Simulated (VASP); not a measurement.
Output of a VASP run:

File OSZICAR:
```
       N       E                     dE             d eps       ncg     rms          rms(c)
DAV:   1     0.161776645417E+03    0.16178E+03   -0.11116E+04  3120   0.180E+03
DAV:   2    -0.159368303977E+02   -0.17771E+03   -0.17197E+03  3323   0.459E+02
DAV:   3    -0.244704855063E+02   -0.85337E+01   -0.83966E+01  3428   0.103E+02
DAV:   4    -0.246098676810E+02   -0.13938E+00   -0.13916E+00  3580   0.123E+01
DAV:   5    -0.246118220502E+02   -0.19544E-02   -0.19540E-02  3514   0.120E+00    0.318E+01
DAV:   6    -0.203390415727E+02    0.42728E+01   -0.31801E+01  3959   0.747E+01    0.950E+00
DAV:   7    -0.194246227558E+02    0.91442E+00   -0.79400E+00  3602   0.370E+01    0.104E+01
DAV:   8    -0.193089334801E+02    0.11569E+00   -0.78964E-01  3328   0.138E+01    0.130E+00
DAV:   9    -0.192868278048E+02    0.22106E-01   -0.63391E-02  3475   0.393E+00    0.338E-01
DAV:  10    -0.192861348497E+02    0.69296E-03   -0.48754E-03  3253   0.904E-01    0.327E-01
DAV:  11    -0.192858914283E+02    0.24342E-03   -0.15540E-03  3160   0.542E-01    0.125E-01
DAV:  12    -0.192858760546E+02    0.15374E-04   -0.24726E-04  3160   0.211E-01    0.466E-02
DAV:  13    -0.192858714256E+02    0.46290E-05   -0.17107E-05  3165   0.557E-02    0.758E-03
DAV:  14    -0.192858713367E+02    0.88850E-07   -0.27007E-07  1585   0.725E-03
   1 F= -.17168834E+02 E0= -.17168436E+02  d E =-.171688E+02
       N       E                     dE             d eps       ncg     rms          rms(c)
DAV:   1    -0.203168782767E+02   -0.10310E+01   -0.28700E+01  3140   0.850E+01    0.155E+01
DAV:   2    -0.193080322962E+02    0.10088E+01   -0.46271E+00  3140   0.360E+01    0.341E+00
DAV:   3    -0.191277295742E+02    0.18030E+00   -0.70544E-01  3575   0.102E+01    0.231E+00
DAV:   4    -0.190871707667E+02    0.40559E-01   -0.20170E-01  3330   0.680E+00    0.118E+00
DAV:   5    -0.190859403691E+02    0.12304E-02   -0.12441E-02  3145   0.187E+00    0.397E-01
DAV:   6    -0.190852820487E+02    0.65832E-03   -0.30473E-03  3235   0.754E-01    0.541E-02
DAV:   7    -0.190852753676E+02    0.66812E-05   -0.72907E-05  3415   0.127E-01    0.263E-02
DAV:   8    -0.190852706472E+02    0.47204E-05   -0.12363E-05  3387   0.554E-02    0.760E-03
DAV:   9    -0.190852713425E+02   -0.69531E-06   -0.68784E-07  1575   0.969E-03
   2 F= -.17126834E+02 E0= -.17126535E+02  d E =0.420007E-01
       N       E                     dE             d eps       ncg     rms          rms(c)
DAV:   1    -0.198304428862E+02   -0.74517E+00   -0.13259E+01  3125   0.606E+01    0.102E+01
DAV:   2    -0.194840457736E+02    0.34640E+00   -0.35046E+00  3143   0.295E+01    0.343E+00
DAV:   3    -0.192591069166E+02    0.22494E+00   -0.57081E-01  3575   0.102E+01    0.146E+00
DAV:   4    -0.192472436749E+02    0.11863E-01   -0.96483E-02  3220   0.334E+00    0.508E-01
DAV:   5    -0.192459134622E+02    0.13302E-02   -0.49509E-03  3589   0.828E-01    0.365E-01
DAV:   6    -0.192456829755E+02    0.23049E-03   -0.25633E-03  3145   0.751E-01    0.174E-01
DAV:   7    -0.192455752125E+02    0.10776E-03   -0.38159E-04  3180   0.328E-01    0.330E-02
DAV:   8    -0.192455761528E+02   -0.94035E-06   -0.14361E-05  3197   0.526E-02    0.812E-03
DAV:   9    -0.192455754945E+02    0.65835E-06   -0.36806E-06  3245   0.192E-02
   3 F= -.17183028E+02 E0= -.17182658E+02  d E =-.141936E-01
```

OUTCAR:
```
------------------------ aborting loop because EDIFF is reached ----------------------------------------
  FORCE on cell =-STRESS in cart. coord.  units (eV):
  Direction    XX          YY          ZZ          XY          YZ          ZX
  --------------------------------------------------------------------------------------
  Total        2.0444310      2.0444310      2.0444310     -0.0000000     -0.0000000      0.0000000
  in kB      198.2432690    198.2432690    198.2432690     -0.0000000     -0.0000000      0.0000000
  external PRESSURE =      -1.7567310 kB  Pullay stress =     200.0000000 kB
  volume of cell :       16.52
      direct lattice vectors                 reciprocal lattice vectors
    -0.000000000  2.021551759  2.021551759    -0.247334751  0.247334751  0.247334751
     2.021551759  0.000000000  2.021551759     0.247334751 -0.247334751  0.247334751
     2.021551759  2.021551759 -0.000000000     0.247334751  0.247334751 -0.247334751
  FREE ENERGIE OF THE ION-ELECTRON SYSTEM (eV)
  ---------------------------------------------------
  free  energy   TOTEN  =       -19.2455754945 eV

  energy  without entropy=      -19.2444670145  energy(sigma->0) =      -19.24520600
  enthalpy is  TOTEN    =       -17.1830277775 eV   P V=        2.0625477170

 reached required accuracy - stopping structural energy minimisation
```
(Selected blocks of OUTCAR.)

POSCAR:
```
VN
1
    0.0000000000     2.0391993714     2.0391993714
    2.0391993714     0.0000000000     2.0391993714
    2.0391993714     2.0391993714     0.0000000000
V N
1 1
Direct
  0.0000000000   0.0000000000   0.0000000000
  0.5000000000   0.5000000000   0.5000000000
```

Question: Write an INCAR and KPOINTS that could have produced this output.

Answer: Several could match; the one computed here: the input of the run itself, PBE GGA, plane waves, VASP's PBE PAW potentials (set 64).

### KPOINTS
```
kpoints
0
G
15 15 15
```

### INCAR
```
# general
SYSTEM  = VN
PREC    = Accurate
ENCUT   = 620   # plane-wave cut-off (eV)
LREAL   = .False.
LASPH   = .True.

# electronic loop
EDIFF   = 1E-6   # SCF stop (eV)
NELM    = 100
ALGO    = Normal   # blocked Davidson
LMAXMIX = 4   # l cut-off of mixed one-centre charges

# smearing
ISMEAR  = 1
SIGMA   = 0.1

# functional
GGA     = PE   # PBE

# ions
IBRION  = 2
NSW     = 40
ISIF    = 3   # ions, shape and volume
EDIFFG  = -0.02   # ionic stop
PSTRESS = 200   # kbar

# output
LWAVE   = .False.
LCHARG  = .False.
```

POTCAR, in this order: V_sv N (PBE.64 set). Program: vasp_std.

Energy and stress use the plane-wave basis of the starting cell.

The compound is VN in the rock salt structure, which distorts at low temperature. This run relaxes it under an external pressure of 20 GPa. Symmetry was kept, so distortions that lower it aren't found. The run is not spin-polarised, so no magnetic state was tried. VASP warned that the highest band is occupied, so more bands are needed.
